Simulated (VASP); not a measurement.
# Ga2SbP with r2SCAN: from relaxation to properties

Aim: relax Ga2SbP, then compute properties on the relaxed cell. The steps: rough relaxation of the start cell, full relaxation (r2SCAN), density, ELF and potential (r2SCAN), band structure (r2SCAN), total and projected DOS (r2SCAN), band structure (r2SCAN + SOC), volume scan with r2SCAN, fit for r2SCAN and vibrations at Γ (r2SCAN). The cell is invented: it takes the structure of COD entry 9008846, GaP (space group 216 there), with some of its atoms replaced by other elements, volume scaled by an estimate. It may not be a known or stable phase. The atoms of the start are displaced at random from the sites of a P-4m2 cell.

Method: r2SCAN; plane waves and PAW (Sb, Ga_d, P), in the first sound run; inputs show where later runs differ, in VASP 6.6.1.

### 1. The starting structure

Before any relaxation, the start is as follows. Symmetry: P1, No. 1, triclinic system. The conventional cell has a = 3.986 Å, b = 3.986 Å, c = 5.637 Å, α = 90.00°, β = 90.00°, γ = 90.00°. Nearest to Sb lie 4 Ga at 2.43 to 2.45 Å. Nearest to Ga lie 2 P at 2.43 to 2.46 Å and 2 Sb at 2.43 to 2.44 Å. Nearest to Ga lie 2 P at 2.41 to 2.46 Å and 2 Sb at 2.44 to 2.45 Å. P has 4 Ga at 2.41 to 2.46 Å nearest. It derives from GaP. it takes the structure of COD entry 9008846, GaP (space group 216 there), with some of its atoms replaced by other elements, volume scaled by an estimate. Farther neighbours are not listed.

As a file:

```
Sb Ga P
1.0
     3.98607    0.00000    0.00000
     0.00000    3.98607    0.00000
     0.00000    0.00000    5.63715
Sb Ga P
1 2 1
Direct
  0.50247 0.50028 0.00063
  0.00114 0.49990 0.24986
  0.50299 0.99883 0.74994
  0.99575 0.00442 0.50096
```

### 2. Rough relaxation of the start cell

The start is only an estimate, so a cheap relaxation brings it near a minimum before any careful run. r2SCAN adds the kinetic-energy density, costs more than a GGA and is run with LASPH.

Input file INCAR:

```
SYSTEM = Ga2SbP
PREC = Normal
ENCUT = 400
EDIFF = 1E-05
NELM = 60
ISMEAR = 0
SIGMA = 0.05
LREAL = .FALSE.
ALGO = Normal
METAGGA = R2SCAN
LASPH = .TRUE.
NBANDS = 24
LORBIT = 11
LWAVE = .FALSE.
LCHARG = .FALSE.
KPAR = 2
IBRION = 2
NSW = 40
ISIF = 3
EDIFFG = -0.04
```

Input file POSCAR:

```
Ga2SbP
1.0
    3.9860710000      0.0000000000      0.0000000000
    0.0000000000      3.9860710000      0.0000000000
    0.0000000000      0.0000000000      5.6371550000
Sb Ga P
1 2 1
Direct
    0.5024680000      0.5002760000      0.0006330000
    0.0011390000      0.4999040000      0.2498590000
    0.5029870000     -0.0011650000      0.7499440000
   -0.0042480000      0.0044230000      0.5009590000
```

Input file KPOINTS:

```
Automatic mesh
0
Gamma
4 4 3
0 0 0
```

PAW data sets: Sb, Ga_d and P (PBE family, release 64).

Launch:

```bash
mpirun -np 2 vasp_std
```

What it wrote:

```text
[banner, memory and clock lines left out]
running    2 mpi-ranks, on    1 nodes
 distrk:  each k-point on    1 cores,    2 groups
 distr:  one band on    1 cores,    1 groups

 POSCAR found type information on POSCAR SbGaP
 POSCAR found :  3 types and       4 ions
|                                                                             |
|               ----> ADVICE to this user running VASP <----                  |
|                                                                             |
|     You enforced a specific xc type in the INCAR file but a different       |
|     [... a line on the potential file left out ...]
|     I HOPE YOU KNOW WHAT YOU ARE DOING!                                     |
|                                                                             |

 LDA part: xc-table for (None), standard interpolation
 POSCAR, INCAR and KPOINTS ok, starting setup
 FFT: planning ... GRIDC
 FFT: planning ... GRID_SOFT
 FFT: planning ... GRID
 WAVECAR not read
 entering main loop
       N       E                     dE             d eps       ncg     rms          rms(c)
DAV:   1     0.182022368928E+03    0.18202E+03   -0.15430E+04  1256   0.186E+03
DAV:   2    -0.390126252421E+02   -0.22103E+03   -0.21547E+03  1432   0.426E+02
DAV:   3    -0.615508374752E+02   -0.22538E+02   -0.22264E+02  1528   0.114E+02
DAV:   4    -0.621159325116E+02   -0.56510E+00   -0.56480E+00  1464   0.209E+01
DAV:   5    -0.621316852359E+02   -0.15753E-01   -0.15749E-01  1552   0.306E+00    0.589E+00
DAV:   6    -0.580881706914E+02    0.40435E+01   -0.10433E+00  1656   0.148E+01    0.399E+00
DAV:   7    -0.580906251241E+02   -0.24544E-02   -0.42799E-01  1488   0.490E+00    0.182E+00
DAV:   8    -0.580950851407E+02   -0.44600E-02   -0.25984E-02  1608   0.143E+00    0.619E-01
DAV:   9    -0.580949516646E+02    0.13348E-03   -0.77578E-03  1544   0.701E-01    0.903E-02
DAV:  10    -0.580948596187E+02    0.92046E-04   -0.84694E-04  1520   0.237E-01    0.716E-02
DAV:  11    -0.580948454857E+02    0.14133E-04   -0.11249E-04  1520   0.173E-01    0.164E-02
DAV:  12    -0.580948335361E+02    0.11950E-04   -0.11540E-05  1128   0.107E-01    0.647E-03
DAV:  13    -0.580948306334E+02    0.29027E-05   -0.64759E-06   848   0.291E-02
   1 F= -.58094831E+02 E0= -.58094831E+02  d E =-.580948E+02
 curvature:   0.00 expect dE= 0.000E+00 dE for cont linesearch  0.000E+00
 trial: gam= 0.00000 g(F)=  0.603E+00 g(S)=  0.824E+00 ort = 0.000E+00 (trialstep = 0.100E+01)
 search vector abs. value=  0.143E+01
 bond charge predicted
       N       E                     dE             d eps       ncg     rms          rms(c)
DAV:   1    -0.636275763786E+02   -0.55327E+01   -0.32037E+02  1616   0.290E+02    0.160E+01
DAV:   2    -0.601674717037E+02    0.34601E+01   -0.39394E+01  1520   0.705E+01    0.751E+00
DAV:   3    -0.586737252751E+02    0.14937E+01   -0.28520E+00  1880   0.169E+01    0.211E+00
DAV:   4    -0.584851667471E+02    0.18856E+00   -0.28519E-01  1424   0.457E+00    0.569E-01
DAV:   5    -0.584765937728E+02    0.85730E-02   -0.20464E-02  1760   0.133E+00    0.257E-01
DAV:   6    -0.584761895675E+02    0.40421E-03   -0.27547E-03  1520   0.831E-01    0.979E-02
DAV:   7    -0.584762370432E+02   -0.47476E-04   -0.61546E-04  1568   0.488E-01    0.445E-02
DAV:   8    -0.584763133316E+02   -0.76288E-04   -0.16698E-04  1520   0.302E-01    0.173E-02
DAV:   9    -0.584763303042E+02   -0.16973E-04   -0.46737E-05  1264   0.104E-01    0.825E-03
DAV:  10    -0.584763305903E+02   -0.28610E-06   -0.11008E-05   784   0.618E-02
   2 F= -.58476331E+02 E0= -.58476319E+02  d E =-.381500E+00
[...]
3 F= -.58549808E+02 E0= -.58549808E+02  d E =-.454977E+00
[...]
4 F= -.58617831E+02 E0= -.58617831E+02  d E =-.680235E-01
[...]
5 F= -.58626192E+02 E0= -.58626192E+02  d E =-.763844E-01
[...]
6 F= -.58626213E+02 E0= -.58626213E+02  d E =-.764048E-01
 curvature:  -0.67 expect dE=-0.869E-03 dE for cont linesearch -0.624E-05
 ZBRENT: bracketing found
 ZBRENT: accuracy reached
 trial: gam= 0.04236 g(F)=  0.183E-03 g(S)=  0.111E-02 ort =-0.103E-02 (trialstep = 0.103E+01)
 search vector abs. value=  0.141E-02
 bond charge predicted
       N       E                     dE             d eps       ncg     rms          rms(c)
DAV:   1    -0.586299972525E+02   -0.37804E-02   -0.17195E-01  1632   0.405E+00    0.413E-01
DAV:   2    -0.586277434622E+02    0.22538E-02   -0.16880E-02  1632   0.176E+00    0.203E-01
DAV:   3    -0.586268319177E+02    0.91154E-03   -0.16683E-03  1992   0.481E-01    0.526E-02
DAV:   4    -0.586267672786E+02    0.64639E-04   -0.28701E-04  1512   0.167E-01    0.126E-02
DAV:   5    -0.586267729292E+02   -0.56505E-05   -0.26445E-05  1136   0.665E-02
   7 F= -.58626773E+02 E0= -.58626773E+02  d E =-.560376E-03
 trial-energy change:   -0.000560  1 .order   -0.000548   -0.001286    0.000190
 step:   0.8939(harm=  0.8939)  dis= 0.00321  next Energy=   -58.626773 (dE=-0.560E-03)
 reached required accuracy - stopping structural energy minimisation
```

Wall time 3.2 min (2 MPI ranks of Intel Xeon Platinum 8375C at 2.90GHz (Ice Lake), shared host); peak memory 0.32 GiB; 6.4 min of CPU time.

The logs omit lines about the potential files and the build; timing stands in the text.

Parts of OUTCAR (step 2):

```text
ion  position               nearest neighbor table
   1  0.502  0.500  0.001-   2 2.43   3 2.44   2 2.44   3 2.45
   2  0.001  0.500  0.250-   4 2.43   1 2.43   1 2.44   4 2.46
   3  0.503  0.999  0.750-   4 2.41   1 2.44   1 2.45   4 2.46
   4  0.996  0.004  0.501-   3 2.41   2 2.43   2 2.46   3 2.46

  LATTYP: Found a simple tetragonal cell.
 ALAT       =     3.9860710000
 C/A-ratio  =     1.4142133946

 Subroutine GETGRP returns: Found  1 space group operations
 (whereof  1 operations were pure point group operations)

The static configuration has the point symmetry C_1 .

 Found     26 irreducible k-points:

   k-points           NKPTS =     26   k-points in BZ     NKDIM =     26   number of bands    NBANDS=     24

   dimension x,y,z NGX =    20 NGY =   20 NGZ =   28
   dimension x,y,z NGXF=    40 NGYF=   40 NGZF=   56

   ENCUT  =  400.0 eV  29.40 Ry    5.42 a.u.   6.50  6.50  9.19*2*pi/ulx,y,z

   NELECT =      36.0000    total number of electrons

 k-points in reciprocal lattice and weights: Automatic mesh
   0.00000000  0.00000000  0.00000000       0.021
   0.25000000  0.00000000  0.00000000       0.042
   0.00000000  0.25000000  0.00000000       0.042
   0.50000000  0.00000000  0.00000000       0.021
   0.00000000  0.50000000  0.00000000       0.021
   0.25000000  0.25000000  0.00000000       0.042
  -0.25000000  0.25000000  0.00000000       0.042
   0.50000000  0.25000000  0.00000000       0.042
  -0.25000000  0.50000000  0.00000000       0.042
[...]
0.25000000  0.50000000  0.33333333       0.042
   0.50000000  0.50000000  0.33333333       0.042

 average (electrostatic) potential at core
       1 -92.3051       2 -70.3740       3 -70.3747       4 -86.8341

 E-fermi :   5.0677

 k-point     1 :       0.0000    0.0000    0.0000
  band No.  band energies     occupation
    ...
     14       1.6497      2.00000
     15       1.6512      2.00000
     16       4.6382      2.00000
     17       4.8279      2.00000
     18       4.8297      2.00000
     19       5.3053      0.00000
     20       5.9672      0.00000
     21       6.9203      0.00000
     22       8.2316      0.00000
     23       8.2326      0.00000
    ...

 k-point     2 :       0.2500    0.0000    0.0000
  band No.  band energies     occupation
    ...
     14       0.5570      2.00000
     15       1.8628      2.00000
     16       2.0104      2.00000
     17       3.2662      2.00000
     18       4.5770      2.00000
     19       6.1693      0.00000
     20       7.5636      0.00000
     21       8.6128      0.00000
     22       8.7113      0.00000
     23       8.9030      0.00000
    ...

 k-point     3 :       0.0000    0.2500    0.0000
  band No.  band energies     occupation
    ...
     14       0.5574      2.00000
     15       1.8639      2.00000
     16       2.0090      2.00000
     17       3.2667      2.00000
     18       4.5754      2.00000
     19       6.1672      0.00000
     20       7.5615      0.00000
     21       8.6143      0.00000
     22       8.7105      0.00000
     23       8.9029      0.00000
    ...

  Total       -0.1291087     -0.1209201      0.0155354      0.0015435      0.0250536      0.0129379
  in kB       -2.1302941     -1.9951820      0.2563340      0.0254679      0.4133846      0.2134761
  external PRESSURE =      -1.2897140 kB  Pullay stress =       0.0000000 kB

  energy-cutoff  :      400.00
  volume of cell :       97.10
      direct lattice vectors                 reciprocal lattice vectors
     4.106751463  0.000173325 -0.000287396     0.243501467 -0.000010329  0.000016994
     0.000174198  4.106170701 -0.000356832    -0.000010277  0.243535908  0.000024423
    -0.000401894 -0.000577479  5.758259472     0.000012153  0.000015091  0.173663590

 POSITION                                       TOTAL-FORCE (eV/Angst)
 -----------------------------------------------------------------------------------
      2.05864      2.05318      0.00182        -0.002050      0.011002      0.000062
      0.00567      2.06045      1.59422        -0.006736     -0.009512     -0.026805
      2.05222     -0.00001      4.16756         0.004027     -0.002729      0.025833
      4.10618      0.00614      2.88089         0.004758      0.001240      0.000910
 -----------------------------------------------------------------------------------
    total drift:                               -0.000780      0.001121     -0.003906

  FREE ENERGIE OF THE ION-ELECTRON SYSTEM (eV)
  ---------------------------------------------------
  free  energy   TOTEN  =       -58.6267729292 eV

  energy  without entropy=      -58.6267729292  energy(sigma->0) =      -58.62677293

 reached required accuracy - stopping structural energy minimisation

 total charge
# of ion       s       p       d       tot
------------------------------------------
    1        1.094   1.431   0.030   2.555
    2        0.845   0.798   9.988  11.631
    3        0.845   0.798   9.988  11.631
    4        1.014   1.479   0.000   2.493
--------------------------------------------------
tot          3.798   4.507  20.005  28.310

[... 3 further parts left out ...]
```

The gap is read on the k-mesh alone, so it is an upper bound where the band edges lie off the mesh. This relaxation is a rough one on cheap settings, only to bring the start near its minimum. The PAW data sets were made with PBE, which is usual practice but a small mismatch for other functionals. After so large a change of volume the plane waves of the start cell no longer fit, so the final stress carries a basis-set error.

Step by step:

| step | energy less that of the first step (eV) | largest force (eV/Å) | pressure (GPa) | volume (Å³) |
| --- | --- | --- | --- | --- |
| 1 | 0.0000 | 2.5397 | 8.49 | 89.57 |
| 2 | -0.3815 | 0.2835 | -4.62 | 105.84 |
| 3 | -0.4550 | 0.7707 | -1.82 | 100.54 |
| 4 | -0.5230 | 0.2929 | -0.56 | 97.98 |
| 5 | -0.5314 | 0.0497 | 0.13 | 96.85 |
| 6 | -0.5314 | 0.0375 | 0.20 | 96.78 |
| 7 | -0.5319 | 0.0292 | -0.13 | 97.10 |

| cell as run | before | after | change |
| --- | --- | --- | --- |
| a (Å) | 3.986 | 4.107 | +3.0 % |
| b (Å) | 3.986 | 4.106 | +3.0 % |
| c (Å) | 5.637 | 5.758 | +2.1 % |
| α (°) | 90.00 | 90.01 | +0.0 % |
| volume (Å³/atom) | 22.39 | 24.28 | +8.4 % |

The atoms that moved most (Å, as changes of fractional coordinates times the final cell):

| atom | dx | dy | dz | length |
| --- | --- | --- | --- | --- |
| Ga2 | 0.001 | 0.008 | 0.156 | 0.156 |
| Ga3 | -0.013 | 0.005 | -0.151 | 0.151 |
| P4 | 0.017 | -0.012 | -0.003 | 0.021 |
| Sb1 | -0.005 | -0.001 | -0.001 | 0.005 |

The relaxed structure:

```xyz
4
Lattice="4.1068 0.0002 -0.0003 0.0002 4.1062 -0.0004 -0.0004 -0.0006 5.7583" Properties=species:S:1:pos:R:3 pbc="T T T"
Sb    2.0586    2.0532    0.0018
Ga    0.0057    2.0605    1.5942
Ga    2.0522    0.0000    4.1676
P    -0.0006    0.0060    2.8812
```

A gap read on the k-mesh alone can miss the band edges.

This step gave:

```
electrons                       : 36
bands                           : 24
irreducible k-points            : 26
symmetry operations             : 1
free energy (TOTEN)             : -58.6268 eV
Fermi energy                    : 5.068 eV
pressure                        : -0.1290 GPa
metallic                        : no
valence top at k                : 0, 0, 0
conduction bottom at k          : 0, 0, 0
least direct gap at k           : 0, 0, 0
SCF cycles over all ionic steps : 55
gap on the k-mesh               : 0.4756 eV
least direct gap on the k-mesh  : 0.4756 eV
```

It ends with a largest force of 0.029 eV/Å and a pressure of -0.13 GPa.

(Continued in part 2 of 6.)

[Lines on the potential files, build, host, timing and source positions are cut from VASP's logs without a mark.]

[Logs are printed without paths, hosts, clocks, repeated set-up lines and the standing remarks that a program may print on its own settings, such as how far it seeks lower states.]

[Hosts, paths, dates, database ids (printed as entryN), source tags and the programs' standing remarks are cut or masked in the printed files.]

[A measured line is paired with the nearest computed mode of its activity, which favours agreement.]

[In band tables of VASP the shares of atoms and orbitals are scaled to a sum of 1 inside the atoms' spheres.]
